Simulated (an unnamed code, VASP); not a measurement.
# Te2Pd: VASP beside the unnamed code, part 2 of 2

One calculation is typed for both programs; each brings its own data sets. How far apart do they land? The cell is taken from a series of runs on this material, whose earlier steps may have relaxed, scaled, displaced or heated it; both programs get it as it stands.

VASP 6.6.1 and the unnamed code.

So far: Set-up; the unnamed code: zone-centre phonons, LDA.

## (3) VASP: zone-centre phonons, LDA

Level of this step: LDA; plane waves and PAW (Pd, Te) (VASP).

The same cell, functional (in two slightly different forms), mesh and smearing now go to VASP, with its own data sets.

Lines of VASP's logs that name or quote its potential files are left out.

Input file INCAR:

```
SYSTEM = Te2Pd
PREC = Accurate
ENCUT = 500
EDIFF = 1E-08
NELM = 120
ISMEAR = 1
SIGMA = 0.2
LREAL = .FALSE.
ALGO = Normal
GGA = PW92
NBANDS = 17
LASPH = .TRUE.
LORBIT = 11
LWAVE = .FALSE.
LCHARG = .FALSE.
ISIF = 2
IBRION = 8
GGA_COMPAT = .FALSE.
NELMDL = -8
KPAR = 2
```

Input file POSCAR:

```
Te2Pd
1.0
    3.6378678587      0.0000000000      0.0000000000
   -1.8189339293      3.2479236921      0.0000000000
    0.0000000000      0.0000000000     31.0000000000
Pd Te
1 2
Direct
    0.3370533310      0.6741066621      0.3225806452
    0.6648066678      0.3296133356      0.3739548384
    0.6648066678      0.3296133356      0.2712064520
```

Input file KPOINTS:

```
Automatic mesh
0
Gamma
15 15 1
0 0 0
```

PAW data sets: Pd and Te (LDA family, release 64).

Started as:

```bash
$ mpirun -np 2 vasp_std
```

Numbers of over 12 decimals in the logs are rounded to 6 here.

The program printed:

```text
[banner, memory and clock lines left out]
running    2 mpi-ranks, on    1 nodes
 distrk:  each k-point on    1 cores,    2 groups
 distr:  one band on    1 cores,    1 groups

 POSCAR found type information on POSCAR PdTe
 POSCAR found :  2 types and       3 ions
|                                                                             |
|               ----> ADVICE to this user running VASP <----                  |
|                                                                             |
|     You enforced a specific xc type in the INCAR file but a different       |
|     [... a line on the potential file left out ...]
|     I HOPE YOU KNOW WHAT YOU ARE DOING!                                     |
|                                                                             |

 LDA part: xc-table for (Slater(with rela. corr.)+PW92), standard interpolation
 POSCAR, INCAR and KPOINTS ok, starting setup
 FFT: planning ... GRIDC
 FFT: planning ... GRID_SOFT
 FFT: planning ... GRID
 WAVECAR not read
 entering main loop
       N       E                     dE             d eps       ncg     rms          rms(c)
DAV:   1     0.157300061260E+03    0.15730E+03   -0.65574E+03  2176   0.869E+02
DAV:   2    -0.711208736880E+00   -0.15801E+03   -0.14874E+03  3307   0.159E+02
DAV:   3    -0.141737487024E+02   -0.13463E+02   -0.13341E+02  2542   0.577E+01
DAV:   4    -0.144968046223E+02   -0.32306E+00   -0.32207E+00  3418   0.989E+00
DAV:   5    -0.145004345300E+02   -0.36299E-02   -0.36297E-02  3449   0.103E+00
DAV:   6    -0.145005169777E+02   -0.82448E-04   -0.82446E-04  3549   0.102E-01
DAV:   7    -0.145005195139E+02   -0.25362E-05   -0.25362E-05  3444   0.166E-02
DAV:   8    -0.145005196031E+02   -0.89171E-07   -0.89281E-07  3589   0.224E-03    0.129E+01
DAV:   9    -0.142893297086E+02    0.21119E+00   -0.74800E-01  2585   0.829E+00    0.744E+00
DAV:  10    -0.143380486104E+02   -0.48719E-01   -0.11029E+00  2613   0.106E+01    0.268E+00
DAV:  11    -0.141951646795E+02    0.14288E+00   -0.56741E-01  2426   0.793E+00    0.448E-01
DAV:  12    -0.141971160431E+02   -0.19514E-02   -0.33936E-02  2843   0.110E+00    0.379E-01
DAV:  13    -0.141963049125E+02    0.81113E-03   -0.31580E-03  2805   0.552E-01    0.103E-01
DAV:  14    -0.141964572436E+02   -0.15233E-03   -0.21140E-04  2565   0.945E-02    0.770E-02
[...]
DAV:  25    -0.141970710203E+02   -0.72054E-06   -0.30325E-08  2505   0.154E-03    0.244E-04
DAV:  26    -0.141970714485E+02   -0.42811E-06   -0.89809E-09  2211   0.398E-04    0.624E-04
DAV:  27    -0.141970715704E+02   -0.12198E-06   -0.26879E-09  2291   0.518E-04    0.212E-04
DAV:  28    -0.141970716937E+02   -0.12327E-06   -0.14741E-09  2098   0.318E-04    0.920E-05
DAV:  29    -0.141970717714E+02   -0.77646E-07   -0.24903E-11  2155   0.106E-04    0.128E-04
DAV:  30    -0.141970718002E+02   -0.28834E-07    0.34177E-10  2108   0.115E-04    0.105E-04
DAV:  31    -0.141970718196E+02   -0.19439E-07    0.28901E-10  1782   0.103E-04    0.105E-05
DAV:  32    -0.141970718254E+02   -0.57316E-08    0.48974E-10  2084   0.396E-05
   1 F= -.14197072E+02 E0= -.14193807E+02  d E =-.979352E-02
 Linear response reoptimize wavefunctions to high precision
DAV:   1    -0.141970718264E+02   -0.10841E-08    0.51540E-10  2010   0.774E-06
DAV:   2    -0.141970718265E+02   -0.18190E-10    0.52379E-10  2037   0.311E-06
 Linear response DOF=           6
 Linear response progress:
  Degree of freedom:   1/  6
       N       E                     dE             d eps       ncg     rms          rms(c)
RMM:   1    -0.260097777278E+00   -0.26010E+00   -0.27873E-01  6859   0.340E+00
RMM:   2    -0.256275632604E+00    0.38221E-02   -0.64877E-03  5870   0.495E-01    0.152E-01
RMM:   3    -0.256496662575E+00   -0.22103E-03   -0.18531E-04  5861   0.951E-02    0.901E-02
RMM:   4    -0.257075726385E+00   -0.57906E-03   -0.32010E-04  6155   0.103E-01    0.172E-02
RMM:   5    -0.257010334260E+00    0.65392E-04   -0.95227E-06  6195   0.214E-02    0.977E-03
RMM:   6    -0.256967098564E+00    0.43236E-04   -0.51842E-06  6310   0.127E-02    0.163E-03
RMM:   7    -0.256969267722E+00   -0.21692E-05   -0.57107E-07  6531   0.462E-03    0.116E-03
RMM:   8    -0.256964991254E+00    0.42765E-05   -0.24244E-07  6626   0.142E-03    0.707E-04
RMM:   9    -0.256958904590E+00    0.60867E-05    0.33596E-08  6636   0.867E-04    0.887E-05
RMM:  10    -0.256959369346E+00   -0.46476E-06    0.38132E-07  6946   0.253E-04    0.559E-05
RMM:  11    -0.256959437817E+00   -0.68471E-07   -0.17268E-07  6847   0.987E-05    0.224E-05
RMM:  12    -0.256959592180E+00   -0.15436E-06   -0.14597E-07  6936   0.734E-05    0.571E-06
RMM:  13    -0.256959650850E+00   -0.58671E-07   -0.56361E-08  7183   0.580E-05    0.232E-06
RMM:  14    -0.256959643348E+00    0.75020E-08   -0.27319E-08  6401   0.509E-05    0.161E-06
 first order change of Fermi-energy  -0.35862E-03
 force on displaced ion       1 direction 1 :  -6.722  -0.007   0.000
 Linear response progress:
  Degree of freedom:   2/  6
       N       E                     dE             d eps       ncg     rms          rms(c)
RMM:   1    -0.260077824275E+00   -0.26008E+00   -0.27624E-01  3909   0.340E+00
RMM:   2    -0.256342822052E+00    0.37350E-02   -0.64021E-03  3325   0.491E-01    0.153E-01
RMM:   3    -0.256582635172E+00   -0.23981E-03   -0.17958E-04  3329   0.937E-02    0.918E-02
[...]
RMM:  10    -0.257063615206E+00    0.55569E-06   -0.21350E-08  3831   0.253E-04    0.527E-05
RMM:  11    -0.257063706103E+00   -0.90897E-07   -0.13351E-08  3851   0.102E-04    0.108E-05
RMM:  12    -0.257063670413E+00    0.35690E-07   -0.23606E-08  3929   0.604E-05    0.937E-06
RMM:  13    -0.257063756923E+00   -0.86511E-07   -0.20448E-08  3928   0.649E-05    0.627E-06
RMM:  14    -0.257063736748E+00    0.20175E-07   -0.17542E-08  3996   0.574E-05    0.408E-06
RMM:  15    -0.257063707247E+00    0.29501E-07   -0.15489E-08  3994   0.513E-05    0.176E-06
RMM:  16    -0.257063712322E+00   -0.50752E-08   -0.18483E-08  3667   0.483E-05    0.907E-07
 first order change of Fermi-energy  -0.32411E-01
 force on displaced ion       1 direction 2 :  -0.000  -6.934   0.000
 Linear response progress:
  Degree of freedom:   3/  6
       N       E                     dE             d eps       ncg     rms          rms(c)
RMM:   1    -0.284087858646E+00   -0.28409E+00   -0.26968E-01  4053   0.337E+00
RMM:   2    -0.278895128478E+00    0.51927E-02   -0.66002E-03  3346   0.524E-01    0.178E-01
RMM:   3    -0.279106676949E+00   -0.21155E-03   -0.20727E-04  3517   0.100E-01    0.102E-01
RMM:   4    -0.279533067779E+00   -0.42639E-03   -0.16120E-04  3762   0.603E-02    0.453E-02
RMM:   5    -0.279600203546E+00   -0.67136E-04   -0.74087E-05  3822   0.359E-02    0.760E-03
RMM:   6    -0.279590488572E+00    0.97150E-05   -0.24350E-06  3817   0.879E-03    0.532E-03
RMM:   7    -0.279560546220E+00    0.29942E-04   -0.15937E-06  3777   0.724E-03    0.172E-03
RMM:   8    -0.279570507403E+00   -0.99612E-05   -0.30782E-07  3751   0.292E-03    0.636E-04
RMM:   9    -0.279569092557E+00    0.14148E-05   -0.57946E-09  3874   0.982E-04    0.304E-04
RMM:  10    -0.279567776433E+00    0.13161E-05   -0.16268E-08  3868   0.418E-04    0.692E-05
RMM:  11    -0.279567734773E+00    0.41660E-07   -0.53417E-09  3841   0.171E-04    0.449E-05
RMM:  12    -0.279567784930E+00   -0.50157E-07    0.50306E-08  3944   0.102E-04    0.272E-05
RMM:  13    -0.279567832511E+00   -0.47581E-07    0.90962E-08  4004   0.815E-05    0.212E-05
RMM:  14    -0.279567898846E+00   -0.66335E-07    0.24066E-08  4107   0.110E-04    0.164E-05
RMM:  15    -0.279567898770E+00    0.75655E-10    0.30266E-08  4115   0.758E-05    0.204E-05
 first order change of Fermi-energy   0.44206E-03
 force on displaced ion       1 direction 3 :   0.000   0.002  -6.863
 Linear response progress:
  Degree of freedom:   4/  6
       N       E                     dE             d eps       ncg     rms          rms(c)
RMM:   1    -0.398245409566E-01   -0.39825E-01    0.20893E-02  9380   0.103E+00
RMM:   2    -0.392049406659E-01    0.61960E-03   -0.14979E-03  6207   0.222E-01    0.658E-02
RMM:   3    -0.391254354058E-01    0.79505E-04   -0.81462E-05  6177   0.542E-02    0.392E-02
RMM:   4    -0.390504559016E-01    0.74980E-04   -0.12238E-05  6616   0.200E-02    0.148E-02
RMM:   5    -0.390196823341E-01    0.30774E-04   -0.12642E-06  6751   0.671E-03    0.339E-03
RMM:   6    -0.390177156794E-01    0.19667E-05   -0.26852E-07  6903   0.283E-03    0.135E-03
RMM:   7    -0.390172331831E-01    0.48250E-06    0.40710E-08  6924   0.773E-04    0.843E-04
RMM:   8    -0.390169578260E-01    0.27536E-06    0.30158E-08  6940   0.274E-04    0.521E-04
RMM:   9    -0.390166996979E-01    0.25813E-06    0.52602E-09  6876   0.290E-04    0.463E-05
RMM:  10    -0.390166506188E-01    0.49079E-07    0.15710E-08  7076   0.996E-05    0.216E-05
RMM:  11    -0.390166438095E-01    0.68093E-08   -0.11648E-08  7030   0.661E-05    0.995E-06
 first order change of Fermi-energy  -0.72604E-04
 force on displaced ion       2 direction 1 :  -3.786  -0.001   0.002
 Linear response progress:
  Degree of freedom:   5/  6
       N       E                     dE             d eps       ncg     rms          rms(c)
RMM:   1    -0.406992068690E-01   -0.40699E-01    0.23069E-02  5295   0.104E+00
RMM:   2    -0.400483801744E-01    0.65083E-03   -0.15731E-03  3518   0.226E-01    0.700E-02
RMM:   3    -0.399693674213E-01    0.79013E-04   -0.90778E-05  3518   0.572E-02    0.422E-02
RMM:   4    -0.398973324229E-01    0.72035E-04   -0.16136E-05  3770   0.226E-02    0.161E-02
RMM:   5    -0.398730004902E-01    0.24332E-04   -0.44876E-06  3849   0.123E-02    0.724E-03
RMM:   6    -0.398688176505E-01    0.41828E-05   -0.26401E-06  3845   0.698E-03    0.297E-03
RMM:   7    -0.398674522351E-01    0.13654E-05   -0.30372E-07  3894   0.202E-03    0.102E-03
RMM:   8    -0.398672303801E-01    0.22186E-06    0.21251E-08  3907   0.853E-04    0.571E-04
RMM:   9    -0.398670024849E-01    0.22790E-06   -0.10339E-08  3920   0.287E-04    0.227E-04
RMM:  10    -0.398668496184E-01    0.15287E-06    0.74916E-09  3929   0.195E-04    0.306E-05
RMM:  11    -0.398668357217E-01    0.13897E-07    0.15653E-08  3975   0.773E-05    0.144E-05
RMM:  12    -0.398668325923E-01    0.31293E-08   -0.87247E-09  3975   0.542E-05    0.690E-06
 first order change of Fermi-energy   0.16671E-01
 force on displaced ion       2 direction 2 :  -0.000  -3.963  -0.036
 Linear response progress:
  Degree of freedom:   6/  6
       N       E                     dE             d eps       ncg     rms          rms(c)
RMM:   1    -0.817609648681E-01   -0.81761E-01    0.37315E-02  5039   0.106E+00
RMM:   2    -0.812733445294E-01    0.48762E-03   -0.17254E-03  3620   0.240E-01    0.169E-01
RMM:   3    -0.811835661723E-01    0.89778E-04   -0.16677E-04  3791   0.681E-02    0.108E-01
RMM:   4    -0.812105743084E-01   -0.27008E-04   -0.23188E-04  3888   0.620E-02    0.653E-02
RMM:   5    -0.810946042412E-01    0.11597E-03   -0.89829E-05  3859   0.373E-02    0.129E-02
RMM:   6    -0.810869002680E-01    0.77040E-05   -0.36515E-06  3801   0.918E-03    0.896E-03
RMM:   7    -0.810820528557E-01    0.48474E-05   -0.10458E-06  3866   0.619E-03    0.216E-03
RMM:   8    -0.810810008393E-01    0.10520E-05   -0.37852E-07  3896   0.335E-03    0.960E-04
RMM:   9    -0.810818475500E-01   -0.84671E-06   -0.25391E-08  3904   0.904E-04    0.595E-04
RMM:  10    -0.810822170130E-01   -0.36946E-06   -0.24510E-08  3888   0.530E-04    0.203E-04
RMM:  11    -0.810824525514E-01   -0.23554E-06   -0.45251E-08  3926   0.292E-04    0.156E-04
RMM:  12    -0.810830581582E-01   -0.60561E-06    0.10993E-07  3985   0.202E-04    0.107E-04
RMM:  13    -0.810830620887E-01   -0.39305E-08    0.64258E-08  4087   0.768E-05    0.518E-05
 first order change of Fermi-energy  -0.99501E+00
 force on displaced ion       2 direction 3 :  -0.000  -0.045  -6.036
 Linear response finished
```

OUTCAR, selected parts (step 3):

```text
ion  position               nearest neighbor table
   1  0.337  0.674  0.323-   3 2.66   2 2.66   3 2.66   2 2.66   3 2.66   2 2.66
   2  0.665  0.330  0.374-   1 2.66   1 2.66   1 2.66   3 3.19
   3  0.665  0.330  0.271-   1 2.66   1 2.66   1 2.66   2 3.19

  LATTYP: Found a base centered orthorhombic cell.
 ALAT       =     3.6378678587
 B/A-ratio  =     1.7856193893
 C/A-ratio  =     8.5214749969

 Subroutine GETGRP returns: Found  4 space group operations
 (whereof  2 operations were pure point group operations)

The static configuration has the point symmetry C_1h.
 The point group associated with its full space group is C_2v.

 Found     64 irreducible k-points:

   k-points           NKPTS =     64   k-points in BZ     NKDIM =     64   number of bands    NBANDS=     17

   dimension x,y,z NGX =    28 NGY =   28 NGZ =  240
   dimension x,y,z NGXF=    56 NGYF=   56 NGZF=  480

   ENCUT  =  500.0 eV  36.75 Ry    6.06 a.u.   6.63  6.79 56.52*2*pi/ulx,y,z

   NELECT =      22.0000    total number of electrons

 k-points in reciprocal lattice and weights: Automatic mesh
   0.00000000  0.00000000  0.00000000       0.004
   0.06666667 -0.00000000  0.00000000       0.018
   0.13333333  0.00000000  0.00000000       0.018
   0.20000000 -0.00000000  0.00000000       0.018
   0.26666667  0.00000000  0.00000000       0.018
   0.33333333 -0.00000000  0.00000000       0.018
   0.40000000 -0.00000000  0.00000000       0.018
   0.46666667 -0.00000000  0.00000000       0.018
   0.00000000  0.06666667  0.00000000       0.009
[...]
0.00000000  0.46666667  0.00000000       0.009
   0.06666667  0.46666667  0.00000000       0.009

 average (electrostatic) potential at core
       1 -83.5578       2 -97.8357       3 -97.8357

  Total        0.3964566      0.1384124      0.0761501      0.0000000      0.0000000      0.0000000
  in kB        1.7341704      0.6054399      0.3330940      0.0000000      0.0000000      0.0000000
  external PRESSURE =       0.8909014 kB  Pullay stress =       0.0000000 kB

  energy-cutoff  :      500.00
  volume of cell :      366.28
      direct lattice vectors                 reciprocal lattice vectors
     3.637867859  0.000000000  0.000000000     0.274886290  0.153944503  0.000000000
    -1.818933929  3.247923692  0.000000000     0.000000000  0.307889007  0.000000000
     0.000000000  0.000000000 31.000000000     0.000000000  0.000000000  0.032258065

 POSITION                                       TOTAL-FORCE (eV/Angst)
 -----------------------------------------------------------------------------------
     -0.00000      2.18945     10.00000         0.000000      0.000567     -0.000000
      1.81893      1.07056     11.59260        -0.000000     -0.000283      0.026002
      1.81893      1.07056      8.40740        -0.000000     -0.000283     -0.026002
 -----------------------------------------------------------------------------------
    total drift:                                0.000000      0.000682      0.000031

 Eigenvectors and eigenvalues of the dynamical matrix
 ----------------------------------------------------

   1 f  =    4.750199 THz    29.846381 2PiTHz  158.449584 cm-1    19.645236 meV
             X         Y         Z           dx          dy          dz
     -0.000000  2.189447 10.000000    -0.000000   -0.839957    0.000000
      1.818934  1.070559 11.592600     0.000000    0.383438   -0.014541
      1.818934  1.070559  8.407400     0.000000    0.383438    0.014541

   2 f  =    4.725165 THz    29.689090 2PiTHz  157.614554 cm-1    19.541705 meV
             X         Y         Z           dx          dy          dz
     -0.000000  2.189447 10.000000    -0.000000   -0.000000   -0.840043
      1.818934  1.070559 11.592600     0.000000    0.021208    0.383033
      1.818934  1.070559  8.407400    -0.000000   -0.021208    0.383033

   3 f  =    4.678082 THz    29.393254 2PiTHz  156.044010 cm-1    19.346983 meV
             X         Y         Z           dx          dy          dz
     -0.000000  2.189447 10.000000     0.839869   -0.000000   -0.000000
      1.818934  1.070559 11.592600    -0.383810    0.000000   -0.000000
      1.818934  1.070559  8.407400    -0.383810    0.000000    0.000000

   4 f  =    4.069933 THz    25.572144 2PiTHz  135.758358 cm-1    16.831884 meV
             X         Y         Z           dx          dy          dz
     -0.000000  2.189447 10.000000     0.000000   -0.017381   -0.000000
      1.818934  1.070559 11.592600    -0.000000    0.007773    0.706957
      1.818934  1.070559  8.407400    -0.000000    0.007773   -0.706957

   5 f  =    2.920720 THz    18.351424 2PiTHz   97.424730 cm-1    12.079122 meV
             X         Y         Z           dx          dy          dz
     -0.000000  2.189447 10.000000    -0.000000   -0.000000   -0.025215
      1.818934  1.070559 11.592600    -0.000000   -0.706789    0.011484
      1.818934  1.070559  8.407400     0.000000    0.706789    0.011484

   6 f  =    2.838083 THz    17.832204 2PiTHz   94.668274 cm-1    11.737365 meV
             X         Y         Z           dx          dy          dz
     -0.000000  2.189447 10.000000     0.000000    0.000000   -0.000000
      1.818934  1.070559 11.592600     0.707107   -0.000000    0.000000
      1.818934  1.070559  8.407400    -0.707107    0.000000    0.000000

   7 f/i=    0.000986 THz     0.006195 2PiTHz    0.032887 cm-1     0.004077 meV
             X         Y         Z           dx          dy          dz
     -0.000000  2.189447 10.000000    -0.000000    0.542375   -0.000000
      1.818934  1.070559 11.592600    -0.000000    0.594066    0.000136
      1.818934  1.070559  8.407400    -0.000000    0.594066   -0.000136

   8 f/i=    0.001710 THz     0.010742 2PiTHz    0.057028 cm-1     0.007071 meV
             X         Y         Z           dx          dy          dz
     -0.000000  2.189447 10.000000     0.542789    0.000000    0.000000
      1.818934  1.070559 11.592600     0.593877    0.000000    0.000000
      1.818934  1.070559  8.407400     0.593877    0.000000    0.000000

   9 f/i=    0.003081 THz     0.019360 2PiTHz    0.102781 cm-1     0.012743 meV
             X         Y         Z           dx          dy          dz
     -0.000000  2.189447 10.000000     0.000000   -0.000000   -0.541934
      1.818934  1.070559 11.592600     0.000000    0.000011   -0.594268
      1.818934  1.070559  8.407400     0.000000   -0.000011   -0.594268

 ELASTIC MODULI CONTR FROM IONIC RELAXATION (kBar)
 Direction    XX          YY          ZZ          XY          YZ          ZX
 --------------------------------------------------------------------------------
 XX        -213.1116   -128.1315   -180.4935     -0.0000     -0.0000      0.0000
 YY        -128.1315   -203.9132   -177.4097     -0.0000      0.0000      0.0000
 ZZ        -180.4935   -177.4097   -190.2727     -0.0000     -0.0000      0.0000
 XY          -0.0000     -0.0000     -0.0000    -36.6573      0.0000     -0.0000
 YZ          -0.0000      0.0000     -0.0000      0.0000    -94.6448     -0.0000
 ZX           0.0000      0.0000      0.0000     -0.0000     -0.0000    -81.3142
 --------------------------------------------------------------------------------
```

Energies printed during the response cycles are not total energies of the cell.

## (4) Side by side

Known differences besides the potentials themselves: the unnamed code cuts the interaction across the vacuum, VASP repeats the sheet without a dipole correction; the data sets hold 50 valence electrons in the unnamed code (on its PAW soft_1 files) and 22 in VASP; the cutoff is 420 eV in the unnamed code and 500 eV in VASP; VASP's log shows a relativistic correction to its local exchange, the unnamed code's none. Total energies have different zeros and are not compared.

The two programs side by side:

```
             quantity  unnamed  VASP  difference
optical mode 1 (cm⁻¹)    94.4   94.7     -0.24 %
optical mode 2 (cm⁻¹)    97.1   97.4     -0.30 %
optical mode 3 (cm⁻¹)   134.8  135.8     -0.74 %
optical mode 4 (cm⁻¹)   155.6  156.0     -0.30 %
optical mode 5 (cm⁻¹)   157.0  157.6     -0.37 %
optical mode 6 (cm⁻¹)   157.8  158.4     -0.40 %
```

Modes are paired by rising frequency, not by their patterns, so a pair may set unlike modes beside each other; they are those without the splitting of longitudinal modes. Where the cell holds vacuum, a pressure given here is an average over it and none of the material.

## (5) What came out

```json
{
  "r.m.s. difference of the optical zone-centre modes, each program's sorted by frequency (zone-centre phonons, LDA)": "0.59 cm⁻¹",
  "difference in optical mode 3 (zone-centre phonons, LDA)": "-0.7 %"
}
```

What this shows: The r.m.s. difference of the optical zone-centre modes, each program's sorted by frequency is 0.59 cm⁻¹ (zone-centre phonons, LDA). The data sets hold unlike numbers of valence electrons (50 in the unnamed code and 22 in VASP), so part of the differences may come from the potentials. Among the rows given in per cent, the largest difference of the zone-centre phonons, LDA pair is in optical mode 3, -0.7 %. How closely two codes agree says nothing of how well the functional describes the real material.

[Lines on the potential files, build, host, timing and source positions are cut from VASP's logs without a mark.]

[Logs are printed without paths, hosts, clocks, repeated set-up lines and the standing remarks that a program may print on its own settings, such as how far it seeks lower states.]

[Hosts, paths, dates, database ids (printed as entryN), source tags and the programs' standing remarks are cut or masked in the printed files.]

[VASP runs that did not converge can be left out without a line of their own.]
